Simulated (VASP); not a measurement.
# Ag₂S (space group Pc): computed properties

All values below come from LDA (Ceperley-Alder, Perdew-Zunger), VASP's LDA PAW potentials (set 64) (plane waves; VASP).

```yaml
space_group: Pc (7)
cell: a = 3.9636 Å, b = 6.3061 Å, c = 5.9209 Å, α = γ = 90.00°, β = 131.66° (the lattice vectors below span the same lattice with another choice of c axis, c = 5.958 Å, β = 132.06°)
volume_per_atom: 18.43 Å³/atom
band gap (over mesh and band path): 0.11 eV
smallest direct gap (over mesh and band path): 0.19 eV
band_edge_character_without_spin_orbit_coupling: indirect, B-Γ at 0.75 to Γ-Z at 0.25
band_gap_with_spin_orbit_coupling: 0.10 eV
density: 7.44 g/cm³
```

```yaml
crystal:
  lattice:
    - [3.96282, 0.00000, -0.08104]
    - [0.00000, 6.30607, 0.00000]
    - [-3.90040, 0.00000, 4.50429]
  atoms:
    - { symbol: Ag, position: [0.71828, 0.61147, 0.45144] }
    - { symbol: Ag, position: [0.71828, 0.38853, 0.95144] }
    - { symbol: Ag, position: [0.37991, 0.04503, 0.28555] }
    - { symbol: Ag, position: [0.37991, 0.95497, 0.78555] }
    - { symbol: S, position: [0.02679, 0.26662, 0.45052] }
    - { symbol: S, position: [0.02679, 0.73338, 0.95052] }
```

The path is coarsely sampled, so an indirect gap can come out somewhat too large.

The structure comes from a computed database's Ag2S entry (Pc); how it stands against other phases isn't given here. It was relaxed first, which changed the volume by -9 %. Symmetry was kept, so distortions that lower it aren't found.
